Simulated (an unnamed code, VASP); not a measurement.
# Si27C28 (start site: C_i (4-fold void)) in two plane-wave programs, part 2 of 2

One calculation is typed for both programs; each brings its own data sets. How far apart do they land? Of the first pair: The structure shown is the start of the unnamed-code relaxation below; VASP solves that cell, so the two are compared at the walk's first step.

VASP 6.6.1 and the unnamed code.

So far. Step 3 (VASP: single point, r2SCAN, start cell, pair 1): The run ends at a pressure of 0.73 GPa, with forces up to 4.4 eV/Å.

## Step 4: Differences

Known differences besides the potentials themselves: VASP starts from the moments at which the unnamed code ended; VASP keeps PBE cores, the unnamed code makes them for the functional; fixed occupations in the unnamed code, narrow Gaussian smearing in VASP; the cutoff is 500 eV in the unnamed code and 580 eV in VASP (PREC = Accurate, projectors in real space). Total energies have different zeros and are not compared.

Forces on 8 of the 55 atoms, those with the largest forces and the largest differences (eV/Å; atoms numbered as in POSCAR):

```csv
atom,"unnamed code x, y, z","VASP x, y, z"
Si2,"2.299, -1.998, -2.269","2.306, -2.010, -2.283"
Si9,"1.282, 1.237, -1.544","1.274, 1.226, -1.537"
Si10,"-0.085, -2.116, 1.756","-0.097, -2.120, 1.765"
Si11,"1.800, 2.074, 0.566","1.797, 2.056, 0.577"
Si17,"-1.590, 3.029, -2.832","-1.585, 3.001, -2.836"
C35,"-0.394, -1.505, -2.057","-0.391, -1.506, -2.079"
C37,"-0.769, -1.158, 3.601","-0.766, -1.151, 3.618"
C55,"0.616, 0.921, 1.168","0.596, 0.972, 1.168"
```

The forces differ by 7.5 meV/Å r.m.s., which is 0.7 % of the r.m.s. force of 1.062 eV/Å (both taken over all components). VASP's last cycles still show a density residual of 3e-03, so its state may not be settled. Moments aren't recorded for both runs of this pair, so they may hold unlike magnetic states. The cell carries a charge of +1 e against a uniform background, so its pressure also hangs on how the neutralising background is counted, and in a defect's cell a gap may be the spacing between its levels.

## Step 5: unnamed code: relaxation, r2SCAN

This run makes the geometry at which the two programs are then compared.

The structure compared here is the end of the unnamed-code relaxation.

This is the run of step 2 again, met here at its other cell.

## Step 6: VASP: single point, r2SCAN, relaxed atoms in a fixed cell, pair 2

The same cell, functional and mesh now go to VASP, with its own data sets.

INCAR

```
SYSTEM = Si27C28
PREC = Accurate
ENCUT = 580
EDIFF = 1E-06
NELM = 200
ISMEAR = 0
SIGMA = 0.01
LREAL = Auto
ALGO = Normal
METAGGA = R2SCAN
LASPH = .TRUE.
NELECT = 219
NBANDS = 152
ISPIN = 2
MAGMOM = -0 0 0 -0 0.01 0 0 0.01 -0 0 0.02 -0 0 0 0 -0 0.01 0 0 0 0 -0 0 0 -0 0.01 0 -0 0.03 -0 0 0.01 0 -0 0.04 0 0.02 0 0 -0 0.02 0.01 -0 0.06 0 -0 0.01 0.01 0 -0 -0 0 0.01 0 0.23
LORBIT = 11
LWAVE = .FALSE.
LCHARG = .FALSE.
ISIF = 2
ISYM = 0
NUPDOWN = 1
GGA_COMPAT = .FALSE.
LMIXTAU = .TRUE.
KPAR = 4
```

POSCAR

```
Si27C28
1.0
    0.0000000000      6.5348887300      6.5348887300
    6.5348887300      0.0000000000      6.5348887300
    6.5348887300      6.5348887300      0.0000000000
Si C
27 28
Direct
    0.0018032225      0.9986541479      0.9993903235
    0.0034406796      0.9888043564      0.3293209781
    0.0004527648      0.9947632347      0.6736705606
    0.9996319232      0.3315005593      0.9984761328
    0.0029881232      0.3307842193      0.3279870773
    0.9996558094      0.3314791925      0.6661647220
    0.9967823875      0.6652236549      0.0012716221
    0.9930343750      0.6607919976      0.3330903589
    0.9955852429      0.6625190451      0.6686784374
    0.3336079285      0.0000644245      0.0021115394
    0.3585204513      0.0422026623      0.2950603440
    0.3332303037      0.0002168736      0.6682513913
    0.3354038236      0.3439766427      0.9888150028
    0.3328514964      0.3404223708      0.3298370961
    0.3327558885      0.3338329994      0.6647136458
    0.3315159482      0.6691299452      0.9989941275
    0.3219490488      0.6694771823      0.3285958121
    0.3276831562      0.6659644784      0.6747720190
    0.6751049072      0.0027594210      0.9904228883
    0.6726926842      0.9996516632      0.3297764189
    0.6673041065      0.9993139863      0.6647249820
    0.6675088112      0.3345445375      0.9972069472
    0.6664577883      0.3326429664      0.3303531367
    0.6678196394      0.3340982653      0.6632363495
    0.6644786204      0.6664788227      0.9985084057
    0.6620151164      0.6696023645      0.3292464897
    0.6643502515      0.6666955126      0.6660870944
    0.0843323233      0.0825429158      0.0822371312
    0.0909168374      0.0633271042      0.4249273500
    0.0846510833      0.0816805165      0.7501686909
    0.0850698475      0.4144428729      0.0805291058
    0.0833537828      0.4105432337      0.4154700277
    0.0832237589      0.4140169396      0.7496424036
    0.0809979916      0.7483871415      0.0834569342
    0.0713841653      0.7384658258      0.4216187490
    0.0794877449      0.7467239441      0.7527466069
    0.4292953366      0.0989133149      0.0595452428
    0.4219361361      0.0892112095      0.4157055770
    0.4173859813      0.0839659574      0.7493522939
    0.4167250881      0.4198480760      0.0804033343
    0.4160840286      0.4186569009      0.4147357571
    0.4179528034      0.4202126680      0.7432928620
    0.4161139275      0.7506454357      0.0815464018
    0.3989792707      0.7503576033      0.4281772915
    0.4144856750      0.7516452847      0.7499567241
    0.7524905285      0.0839421207      0.0805554484
    0.7525504986      0.0823265892      0.4146989313
    0.7538415388      0.0842121927      0.7435958012
    0.7501676282      0.4168727047      0.0813985803
    0.7502099640      0.4159622913      0.4132368618
    0.7499363628      0.4168287586      0.7475427734
    0.7458443280      0.7526621306      0.0813405234
    0.7429736993      0.7503767339      0.4155717729
    0.7471739602      0.7499172260      0.7496778897
    0.2475148322      0.9024400843      0.3567572439
```

KPOINTS

```
Points of the shifted mesh
8
Reciprocal
 0.2500000000  0.2500000000  0.2500000000 1
 0.2500000000  0.2500000000  0.7500000000 1
 0.2500000000  0.7500000000  0.2500000000 1
 0.2500000000  0.7500000000  0.7500000000 1
 0.7500000000  0.2500000000  0.2500000000 1
 0.7500000000  0.2500000000  0.7500000000 1
 0.7500000000  0.7500000000  0.2500000000 1
 0.7500000000  0.7500000000  0.7500000000 1
```

Potentials, in the order of the species: Si and C (PBE family, release 64).

On the command line:

```sh
$ mpirun -np 8 vasp_std
```

Numbers of over 12 decimals in the logs are rounded to 6 here.

The program printed:

```text
[banner, memory and clock lines left out]
running    8 mpi-ranks, on    1 nodes
[...]
[... a notice as in an earlier step ...]

 [... a notice as in an earlier step ...]

 LDA part: xc-table for (None), standard interpolation
 POSCAR, INCAR and KPOINTS ok, starting setup
[...]
entering main loop
       N       E                     dE             d eps       ncg     rms          rms(c)
DAV:   1     0.588183731623E+03    0.58818E+03   -0.11036E+05  4864   0.147E+03
DAV:   2    -0.534165024085E+03   -0.11223E+04   -0.10599E+04  5944   0.250E+02
DAV:   3    -0.612337024388E+03   -0.78172E+02   -0.77255E+02  5976   0.610E+01
DAV:   4    -0.614028286227E+03   -0.16913E+01   -0.16847E+01  5960   0.973E+00
DAV:   5    -0.614068658893E+03   -0.40373E-01   -0.40329E-01  6008   0.145E+00BRMIX: very serious problems
 the old and the new charge density differ
 old charge density:   220.00000 new  219.00000
BRMIX: very serious problems
 the old and the new charge density differ
 old charge density:   220.00000 new  219.00000
BRMIX: very serious problems
 the old and the new charge density differ
 old charge density:   220.00000 new  219.00000
BRMIX: very serious problems
 the old and the new charge density differ
 old charge density:   220.00000 new  219.00000
    0.481E+01
DAV:   6    -0.553016698168E+03    0.61052E+02   -0.14198E+02  5544   0.229E+01    0.273E+01
DAV:   7    -0.525554784374E+03    0.27462E+02   -0.11043E+01  5600   0.835E+00    0.109E+01
DAV:   8    -0.529772827671E+03   -0.42180E+01   -0.13555E+01  5576   0.888E+00    0.617E+00
DAV:   9    -0.531644229019E+03   -0.18714E+01   -0.30660E+00  5552   0.502E+00    0.212E+00
[...]
DAV:  19    -0.533237569965E+03   -0.53535E-05   -0.33009E-05  5792   0.128E-02    0.141E-02
DAV:  20    -0.533237572139E+03   -0.21739E-05   -0.44723E-06  5088   0.541E-03    0.100E-02
DAV:  21    -0.533237572489E+03   -0.35028E-06   -0.43886E-07  2816   0.195E-03
   1 F= -.53323757E+03 E0= -.53323757E+03  d E =-.134342E-29  mag=     1.0000
```

From OUTCAR (step 6):

```text
  FREE ENERGIE OF THE ION-ELECTRON SYSTEM (eV)
  ---------------------------------------------------
  free  energy   TOTEN  =      -533.2375724893 eV

  energy  without entropy=     -533.2375724893  energy(sigma->0) =     -533.23757249

 magnetization (x)
# of ion       s       p       d       tot
------------------------------------------
    1       -0.000  -0.000   0.000  -0.000
    2        0.001  -0.002   0.000  -0.000
    3        0.001   0.003   0.000   0.004
    4       -0.000  -0.000   0.000  -0.000
    5        0.003   0.009   0.000   0.011
    6        0.000  -0.000   0.000  -0.000
    7        0.000   0.001   0.000   0.001
    8        0.002   0.009   0.000   0.011
    9       -0.000  -0.001   0.000  -0.001
   10        0.001   0.001   0.000   0.002
   11        0.006   0.024   0.000   0.030
   12        0.000  -0.000   0.000  -0.000
   13        0.001   0.002   0.000   0.002
[...]
--------------------------------------------------
tot          0.081   0.522   0.000   0.603
```

The run ends at a pressure of -1.14 GPa, with forces up to 0.051 eV/Å.

## Step 7: Side by side

What differs besides the data sets and the points named for the pairs above, as far as they apply: site moments are counted in spheres of each program's own size. Total energies have different zeros and are not compared.

The two programs side by side:

```csv
quantity,unnamed code,VASP,difference
"total moment, fixed by the input (μB)",1.00,1.00,0.00
moment on C55 (μB),0.23,0.28,-0.05
moment on C44 (μB),0.06,0.07,-0.01
```

The largest component of a force difference here is 49 meV/Å. The cell carries a charge of +1 e against a uniform background, so its pressure also hangs on how the neutralising background is counted, and in a defect's cell a gap may be the spacing between its levels.

## Step 8: What came out

```
r.m.s. force difference (single point, r2SCAN, start cell, pair 1)                        : 0.71 % of the r.m.s. force
difference in moment on C55 (single point, r2SCAN, relaxed atoms in a fixed cell, pair 2) : -0.053 μB
r.m.s. force difference (single point, r2SCAN, relaxed atoms in a fixed cell, pair 2)     : 6.3 meV/Å
```

**Reading.** The r.m.s. force difference is 6.3 meV/Å (single point, r2SCAN, relaxed atoms in a fixed cell, pair 2), within the 12 meV/Å picked in this series as the mark of a large difference. How closely two codes agree says nothing of how well the functional describes the real material.

[Lines on the potential files, build, host, timing and source positions are cut from VASP's logs without a mark.]

[Logs are printed without paths, hosts, clocks, repeated set-up lines and the standing remarks that a program may print on its own settings, such as how far it seeks lower states.]

[Hosts, paths, dates, database ids (printed as entryN), source tags and the programs' standing remarks are cut or masked in the printed files.]

[VASP runs that did not converge can be left out without a line of their own.]
